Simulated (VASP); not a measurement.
Method: PBE GGA with D3 dispersion (zero damping), VASP's PBE PAW potentials (set 64) (plane waves; VASP 6.6.1).

VASP input:

### INCAR
```
ALGO = Normal
EDIFF = 1E-7
ENCUT = 520
GGA = PE
ISIF = 2
ISMEAR = 0
IVDW = 11
LASPH = .TRUE.
LCHARG = .FALSE.
LMAXMIX = 4
LREAL = .FALSE.
LWAVE = .FALSE.
NELM = 100
PREC = Accurate
SIGMA = 0.05
SYSTEM = SrTe
```

### POSCAR
```
SrTe
1.0
  0.0000000000   3.2990444728   3.2990444728
  3.2990444728   0.0000000000   3.2990444728
  3.2990444728   3.2990444728   0.0000000000
Sr Te
1 1
Cart
  3.2990444728   0.0000000000   3.2990444728
  3.2990444728   3.2990444728   3.2990444728
```

KPOINTS:
```
Automatic mesh
0
Gamma
7 7 7
0 0 0
```

POTCAR, in this order: Sr_sv Te (PBE.64 set). Program: vasp_std.

Output

OSZICAR:
```
       N       E                     dE             d eps       ncg     rms          rms(c)
DAV:   1     0.735261537540E+02    0.73526E+02   -0.69772E+03   480   0.115E+03
DAV:   2    -0.387166865843E+01   -0.77398E+02   -0.72551E+02   576   0.210E+02
DAV:   3    -0.810168738715E+01   -0.42300E+01   -0.42063E+01   660   0.449E+01
DAV:   4    -0.832446592233E+01   -0.22278E+00   -0.22260E+00   768   0.921E+00
DAV:   5    -0.832656159784E+01   -0.20957E-02   -0.20955E-02   628   0.100E+00    0.161E+01
DAV:   6    -0.823793706203E+01    0.88625E-01   -0.17483E-01   604   0.255E+00    0.969E+00
DAV:   7    -0.824266612650E+01   -0.47291E-02   -0.20385E-01   648   0.315E+00    0.876E-01
DAV:   8    -0.824198038757E+01    0.68574E-03   -0.24605E-02   572   0.810E-01    0.282E-01
DAV:   9    -0.824223201056E+01   -0.25162E-03   -0.85757E-04   600   0.238E-01    0.919E-02
DAV:  10    -0.824240390736E+01   -0.17190E-03   -0.14178E-04   580   0.830E-02    0.259E-02
DAV:  11    -0.824242525786E+01   -0.21351E-04   -0.24954E-05   620   0.345E-02    0.197E-02
DAV:  12    -0.824242562451E+01   -0.36665E-06   -0.18733E-06   644   0.799E-03    0.272E-03
DAV:  13    -0.824242563331E+01   -0.88048E-08   -0.10380E-07   460   0.240E-03
   1 F= -.87206946E+01 E0= -.87206946E+01  d E =-.845170E-21
```

File OUTCAR:
```
------------------------ aborting loop because EDIFF is reached ----------------------------------------
 Edisp (eV)   -0.47827
  FORCE on cell =-STRESS in cart. coord.  units (eV):
  Direction    XX          YY          ZZ          XY          YZ          ZX
  --------------------------------------------------------------------------------------
  Total       0.49549     0.49549     0.49549     0.00000     0.00000     0.00000
  in kB      11.05491    11.05491    11.05491     0.00000     0.00000     0.00000
  external pressure =       11.05 kB  Pullay stress =        0.00 kB
  volume of cell :       71.81
      direct lattice vectors                 reciprocal lattice vectors
     0.000000000  3.299044473  3.299044473    -0.151559036  0.151559036  0.151559036
     3.299044473  0.000000000  3.299044473     0.151559036 -0.151559036  0.151559036
     3.299044473  3.299044473  0.000000000     0.151559036  0.151559036 -0.151559036
 POSITION                                       TOTAL-FORCE (eV/Angst)
 -----------------------------------------------------------------------------------
      0.00000      0.00000      0.00000        -0.000000      0.000000     -0.000000
      3.29904      3.29904      3.29904         0.000000     -0.000000      0.000000
 -----------------------------------------------------------------------------------
    total drift:                                0.000000      0.000000      0.000000
  FREE ENERGIE OF THE ION-ELECTRON SYSTEM (eV)
  ---------------------------------------------------
  free  energy   TOTEN  =        -8.7206946098 eV

  energy  without entropy=       -8.7206946098  energy(sigma->0) =       -8.72069461
```
(Selected blocks of OUTCAR.)

File OUTCAR:
```
 val. band max:        3.0605270485   @ k =   0.0000   0.0000   0.0000

 cond. band min:       4.7329908675   @ k =   0.4286   0.4286   0.0000


 Fermi energy:         3.3776046612

 k-point     1 :       0.0000    0.0000    0.0000
  band No.  band energies     occupation
      1     -31.5499      2.00000
      2     -13.5512      2.00000
      3     -13.5512      2.00000
      4     -13.5512      2.00000
      5      -7.0095      2.00000
      6       3.0605      2.00000
      7       3.0605      2.00000
      8       3.0605      2.00000
      9       6.0408      0.00000
     10       6.3016      0.00000
     11       6.3016      0.00000
     12       6.3016      0.00000

 k-point     2 :       0.1429    0.0000    0.0000
  band No.  band energies     occupation
      1     -31.5490      2.00000
      2     -13.5799      2.00000
      3     -13.5524      2.00000
      4     -13.5524      2.00000
      5      -6.8896      2.00000
      6       2.2093      2.00000
      7       2.7577      2.00000
      8       2.7577      2.00000
      9       6.2139      0.00000
     10       6.5778      0.00000
     11       6.5778      0.00000
     12       7.1356      0.00000

 k-point     3 :       0.2857    0.0000    0.0000
  band No.  band energies     occupation
      1     -31.5468      2.00000
      2     -13.6423      2.00000
      3     -13.5550      2.00000
      4     -13.5550      2.00000
      5      -6.6033      2.00000
      6       0.9822      2.00000
      7       2.2482      2.00000
      8       2.2482      2.00000
      9       6.3567      0.00000
     10       7.2689      0.00000
     11       7.2689      0.00000
     12       8.6664      0.00000

 k-point     4 :       0.4286    0.0000    0.0000
  band No.  band energies     occupation
      1     -31.5451      2.00000
      2     -13.6908      2.00000
      3     -13.5571      2.00000
      4     -13.5571      2.00000
      5      -6.3515      2.00000
      6       0.2222      2.00000
...
```

Unless said otherwise, spin-orbit coupling is left out, though it shifts the bands of the heavy elements here.

The compound is SrTe in the rock salt structure. This cell is one point of a volume scan, at 0.97 of the reference volume.
